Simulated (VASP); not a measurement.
# Cd2TeO (P4/mmm) in VASP: further runs, part 2 of 2

VASP 6.6.1.

## 4. Relaxation of cell and atoms, PBE

This run uses another cell than the first one, of 19.95 Å³/atom, 0.850 times its volume.

INCAR reads:

```
  PREC = Normal
  ENCUT = 520
  EDIFF = 1E-4
  ISMEAR = 0
  SIGMA = 0.15
  LREAL = F
  LASPH = T
  NELM = 60
  ALGO = Fast
  ISIF = 3
  LWAVE = F
  LCHARG = F
  GGA = PE
  IBRION = 2
  NSW = 24
  EDIFFG = -0.08
```

KPOINTS reads:

```
regular mesh
0
Gamma
  5 5 5
```

POSCAR reads:

```
Cd2TeO
1.0
   -2.2318468600      2.2318468600      4.0056819200
    2.2318468600     -2.2318468600      4.0056819200
    2.2318468600      2.2318468600     -4.0056819200
Cd Te O
2 1 1
Direct
    0.2500000000      0.7500000000      0.5000000000
    0.7500000000      0.2500000000      0.5000000000
    0.0000000000      0.0000000000      0.0000000000
    0.5000000000      0.5000000000      0.0000000000
```

Potentials or basis: VASP PAW PBE potentials, release 64 (Cd, Te, O).

Started as:

```console
cat potpaw_PBE.64/Cd/POTCAR potpaw_PBE.64/Te/POTCAR potpaw_PBE.64/O/POTCAR > POTCAR
mpirun -np 1 vasp_std > vasp.out
```

OUTCAR:

```text
PREC = Normal
   ENCUT = 520
   EDIFF = 1E-4
   ISMEAR = 0
   LREAL = F
   LASPH = T
   NELM = 60
   ISIF = 3
   GGA = PE
   IBRION = 2
   NSW = 24
   EDIFFG = -0.08

 ion  position               nearest neighbor table
   1  0.250  0.750  0.500-   3 3.00   3 3.00   3 3.00   3 3.00   2 3.16   2 3.16   2 3.16   2 3.16

   2  0.750  0.250  0.500-   3 3.00   3 3.00   3 3.00   3 3.00   1 3.16   1 3.16   1 3.16   1 3.16

   3  0.000  0.000  0.000-   2 3.00   1 3.00   1 3.00   2 3.00   1 3.00   2 3.00   2 3.00   1 3.00

   4  0.500  0.500  0.000-

  LATTYP: Found a body centered tetragonal cell.
 ALAT       =     4.4636937200
 C/A-ratio  =     1.7947835005

  Lattice vectors:

 A1 = (  -2.2318468600,   2.2318468600,   4.0056819200)
 A2 = (   2.2318468600,  -2.2318468600,   4.0056819200)
 A3 = (   2.2318468600,   2.2318468600,  -4.0056819200)

Analysis of symmetry for initial positions (statically):
=====================================================================
 Subroutine PRICEL returns:
 Original cell was already a primitive cell.

 Routine SETGRP: Setting up the symmetry group for a
 body centered tetragonal supercell.
[... 154 lines left out ...]
   NGX = 19   NGY = 19   NGZ = 19

--------------------------------------- Ionic step        1  -------------------------------------------

 number of electron      36.0000041 magnetization

 Free energy of the ion-electron system (eV)
  ---------------------------------------------------
  ext. energy  EPLUGINS =         0.00000000
  ---------------------------------------------------
  free energy    TOTEN  =        -8.95616439 eV

  energy without entropy =       -8.91536862  energy(sigma->0) =       -8.93576650

------------------------ aborting loop because EDIFF is reached ----------------------------------------

  FORCE on cell =-STRESS in cart. coord.  units (eV):
  Direction    XX          YY          ZZ          XY          YZ          ZX
  --------------------------------------------------------------------------------------
  -------------------------------------------------------------------------------------
  Total        2.4029609      2.4029609     -2.3841481      0.0000000      0.0000000      0.0000000
  in kB       48.2383065     48.2383065    -47.8606487      0.0000000      0.0000000      0.0000000
  external PRESSURE =      16.2053214 kB  Pullay stress =       0.0000000 kB
[... 101 lines left out ...]
--------------------------------------- Ionic step        4  -------------------------------------------

 number of electron      36.0000047 magnetization

 Free energy of the ion-electron system (eV)
  ---------------------------------------------------
  ext. energy  EPLUGINS =         0.00000000
  ---------------------------------------------------
  free energy    TOTEN  =        -9.30184438 eV

  energy without entropy =       -9.26142807  energy(sigma->0) =       -9.28163622

 E-fermi :   4.0100     XC(G=0): -10.6178

 val. band max:        4.0094200079   @ k =   0.4000   0.4000   0.0000
 cond. band min:       4.0401458777   @ k =  -0.4000   0.4000   0.0000
 fundamental gap:      0.0307258697
 Fermi energy:         4.0100198116

 k-point     1 :       0.0000    0.0000    0.0000
  band No.  band energies     occupation
      1     -11.5620      2.00000
      2      -7.8410      2.00000
      3      -5.0198      2.00000
      4      -4.9937      2.00000
      5      -4.9937      2.00000
      6      -4.9208      2.00000
[... 470 lines left out ...]
  FREE ENERGIE OF THE ION-ELECTRON SYSTEM (eV)
  ---------------------------------------------------
  free  energy   TOTEN  =        -9.3018443771 eV

  energy  without entropy=       -9.2614280684  energy(sigma->0) =       -9.28163622

 reached required accuracy - stopping structural energy minimisation
```

CONTCAR:

```text
Cd2TeO
   1.00000000000000
    -2.4033244820354187    2.4033244820354187    3.4833349488639440
     2.4033244820354187   -2.4033244820354187    3.4833349488639440
     2.4033244820354187    2.4033244820354187   -3.4833349488639440
  Cd              Te              O
     2     1     1
Direct
     0.2500000000000000    0.7500000000000000    0.5000000000000000
     0.7500000000000000    0.2500000000000000    0.5000000000000000
     0.0000000000000000    1.0000000000000000    0.0000000000000000
     0.5000000000000000    0.5000000000000000    0.0000000000000000

  0.00000000E+00  0.00000000E+00  0.00000000E+00
  0.00000000E+00  0.00000000E+00  0.00000000E+00
  0.00000000E+00  0.00000000E+00  0.00000000E+00
  0.00000000E+00  0.00000000E+00  0.00000000E+00
```

Run time: 36 s. Hardware: 1 thread of Intel Xeon Platinum 8559C (Emerald Rapids), shared host; peak memory 0.17 GiB.

What came out:

```yaml
Free_energy: -9.3018 eV
Relaxed_volume: 20.12 Å³/atom
Relaxed_cell: a = 4.867 Å, b = 4.867 Å, c = 4.867 Å, α = 120.82°, β = 120.82°, γ = 88.59°
Space_group_after_relaxing_to_0.05_Å: I4/mmm (No. 139)
Energy_gained_by_relaxing: 86.4 meV/atom
Ionic_steps: 4
Pressure_after_relaxing: 0.2 GPa
Band_gap_on_the_k_mesh: none (metal or under the smearing width)
```

Stress tensor (GPa, compression positive):
```
0.03 0.00 0.00
0.00 0.03 0.00
0.00 0.00 0.49
```

The path:
| step | energy change (eV) | largest force (eV/Å) | pressure (GPa) | volume (Å³) |
| --- | --- | --- | --- | --- |
| 1 | 0.0000 | 0.0000 | 1.62 | 79.81 |
| 2 | -0.1680 | 0.0000 | -0.49 | 82.07 |
| 3 | -0.2853 | 0.0000 | -3.07 | 85.45 |
| 4 | -0.3457 | 0.0000 | 0.18 | 80.48 |

Final structure:
```xyz
4
Lattice="-2.4033 2.4033 3.4833 2.4033 -2.4033 3.4833 2.4033 2.4033 -3.4833" Properties=species:S:1:pos:R:3 pbc="T T T"
Cd    2.4033    0.0000    1.7417
Cd    0.0000    2.4033    1.7417
Te    2.4033   -2.4033    3.4833
O     0.0000    0.0000    3.4833
```

Levels at points of the mesh, in eV from the Fermi level:
```tsv
k point	band 16	band 17	band 18	band 19	band 20	band 21
(0.00, 0.00, 0.00)	-0.98	-0.91	-0.67	-0.67	1.88	1.88
```

Caveat: the k mesh is coarse (spacing up to 0.40 Å⁻¹), so the values aren't converged; the relaxation stopped at a loose force limit of 0.08 eV/Å, so its end isn't a converged minimum. The run has no spin-orbit coupling, so splittings on Te are missing.

## 5. Overview

| k mesh | gap on the mesh (eV) | pressure (GPa) | relaxed volume (Å³/atom) |
| --- | --- | --- | --- |
| 4 × 4 × 2 | none | 0.2 | 19.31 |
| 4 × 4 × 3 | none | -0.3 | 22.60 |
| 5 × 5 × 5 | none | 0.2 | 20.12 |

Alike in all rows: task relaxation of cell and atoms; level PBE; potentials or basis VASP PAW PBE potentials, release 64 (Cd, Te, O); no spin polarisation; cell relaxed; cutoff (eV) 520; smearing gaussian 0.15 eV; the mesh is coarse, so values aren't converged.

Caveats: all runs use coarse meshes; the relaxation stopped at a loose force limit of 0.08 eV/Å, so its end isn't a converged minimum; the volume moved by over 15 % at a fixed basis, so the end points are rough (some runs).

Absolute energies hang on the potentials; compare differences alone.
